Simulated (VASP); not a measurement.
Given:

```
Ni
1.0
    0.00000     1.72881     1.72881
    1.72881     0.00000     1.72881
    1.72881     1.72881     0.00000
Ni
1
Direct
  0.00000   0.00000   0.00000
```
Starting moments (μB, in the order of the record's atoms Ni): 0.6.

Level of theory: PBEsol GGA, VASP's PBE PAW potentials (set 64) (plane waves; VASP 6.6.1). Numerical set-up: 480 eV cut-off, 22×22×22 Γ-centred mesh, first-order Methfessel-Paxton smearing of 0.10 eV, potentials Ni.

Stress in GPa, positive for a compressed cell; the cube axes lie along x, y and z, and the ions stay on their sites.

| strain | σxx | σyy | σzz |
|---|---|---|---|
| none | 1.06 | 1.06 | 1.06 |
| εzz = +0.5 % | 0.15 | 0.15 | -0.55 |
| εzz = -0.5 % | 2.02 | 2.02 | 2.71 |
| εzz = +1.0 % | -0.73 | -0.73 | -2.14 |
| εzz = -1.0 % | 3.01 | 3.01 | 4.38 |
| εzz = +1.5 % | -1.57 | -1.57 | -3.69 |
| εzz = -1.5 % | 4.05 | 4.05 | 6.08 |
| εzz = +2.0 % | -2.39 | -2.39 | -5.19 |
| εzz = -2.0 % | 5.12 | 5.12 | 7.81 |

Fit C11 and C12 to these rows, and predict the stress for εzz = +3.0 %.

Least squares on Δσ_i = −C11 ε_i − C12 (ε_j + ε_k) over all components shown gives C11 = 325 GPa and C12 = 188 GPa, and so σxx, σyy, σzz = -4.57, -4.57, -8.70 GPa. The run gave -3.95, -3.95, -8.04 GPa; the difference holds the non-linear terms and numerical noise.

Left out are shears, moved atoms, failed runs and, from the fit, strains over 2.5 %.

The compound is Ni in the fcc structure. The spin order is the one that the start imposed; others were not tried in this run.
